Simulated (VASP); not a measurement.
Calculation: PBE GGA, VASP's PBE PAW potentials (set 64) (plane waves; VASP).

Input for VASP

**KPOINTS**
```
Automatic mesh
0
Gamma
10 10 10
0 0 0
```

**INCAR**
```
! general
SYSTEM  = TlBr
PREC    = Accurate
ENCUT   = 400   ! plane-wave cut-off (eV)
LREAL   = .False.   ! projection in real space or not
LASPH   = .True.   ! aspherical one-centre terms

! electronic loop
EDIFF   = 1E-6   ! SCF stop (eV)
NELM    = 100   ! most electronic steps
ALGO    = Normal
LMAXMIX = 4   ! l cut-off of mixed one-centre charges

! smearing
ISMEAR  = 0   ! Gaussian
SIGMA   = 0.05

! functional
GGA     = PE

! ions
ISIF    = 2   ! forces and stress, cell fixed

! output
LWAVE   = .False.
LCHARG  = .False.
```

### POSCAR
```
TlBr
1
    4.0698000000     0.0000000000     0.0000000000
    0.0000000000     4.0698000000     0.0000000000
    0.0000000000     0.0000000000     4.0698000000
Tl Br
1 1
Direct
  0.0000000000   0.0000000000   0.0000000000
  0.5000000000   0.5000000000   0.5000000000
```

POTCAR, in this order: Tl_d Br (PBE.64 set). Program: vasp_std.

Gaps are read on the run's mesh, which can miss a band edge. Unless said otherwise, spin-orbit coupling is left out, though it shifts the bands of the heavy elements here.

Question: Estimate the energy per atom (σ→0), band gap (on the k-mesh).

Answer: 
```
Property                           Value
------------------------  --------------
energy per atom (σ→0)     -2.772 eV/atom
band gap (on the k-mesh)         2.03 eV
```

**OSZICAR**
```
...
DAV:   7    -0.554416108284E+01    0.30695E-01   -0.16695E-01  1628   0.192E+00    0.824E-01
DAV:   8    -0.554501297131E+01   -0.85189E-03   -0.20945E-02  1688   0.102E+00    0.141E-01
DAV:   9    -0.554472621774E+01    0.28675E-03   -0.21370E-03  1822   0.255E-01    0.851E-02
DAV:  10    -0.554490189338E+01   -0.17568E-03   -0.44699E-04  1640   0.116E-01    0.264E-02
DAV:  11    -0.554489487707E+01    0.70163E-05   -0.52686E-05  1766   0.506E-02    0.593E-03
DAV:  12    -0.554489598268E+01   -0.11056E-05   -0.39908E-06  1670   0.136E-02    0.255E-03
DAV:  13    -0.554489608942E+01   -0.10674E-06   -0.22041E-07   922   0.311E-03
   1 F= -.55448961E+01 E0= -.55448961E+01  d E =-.205643E-11
```

The compound is TlBr in the CsCl type structure. The cell was not relaxed at this level. The run is one of a series of settings (KPOINTS 10×10×10 Γ-centred mesh against the base run), some of them coarse on purpose.
